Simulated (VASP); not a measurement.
Data:

Space group P-3m1 (No. 164); a = b = 3.739 Å, c = 6.146 Å, α = β = 90.00°, γ = 120.00°

```json
[
 {"atom": "Zr", "site": "1a", "symmetry": "-3m.", "x": "0.0000", "y": "0.0000", "z": "0.0000"},
 {"atom": "Se", "site": "2d", "symmetry": "3m.", "x": "0.3333", "y": "0.6667", "z": "0.2576"}
]
```

These are PBEsol GGA, VASP's PBE PAW potentials (set 64) (plane waves; VASP) values and carry that method's errors. Numerical set-up: 480 eV cut-off, 6×6×4 Γ-centred mesh, Gaussian smearing of 0.050 eV, potentials Zr_sv Se.

Without a dispersion term in the relaxation, distances and binding between the weakly bound layers, chains or molecules are unreliable, and so is what depends on them.

Each relaxation starts from this cell; other phases were not tried.

Task: The cell is relaxed at 2 GPa. What happens?

Result: The volume per atom goes from 24.81 to 23.14 Å³ (-6.7 %), and the cell becomes a = 3.6873 Å, b = 3.6873 Å, c = 5.8967 Å, α = 90.00°, β = 90.00°, γ = 120.00°, space group P-3m1. The gap on the mesh, 0.11 eV at the start, closes.

Task: The cell is relaxed at 10 GPa. What happens?

Result: The volume per atom goes from 24.81 to 20.53 Å³ (-17.2 %), and the cell becomes a = b = 3.549 Å, c = 5.647 Å, α = β = 90.00°, γ = 120.00°, space group P-3m1. The gap on the mesh, 0.11 eV at the start, closes.

Failed runs are left out, and for metals the shear rows, which the mesh's noise covers.

The compound is ZrSe2 in the 1T layered structure.
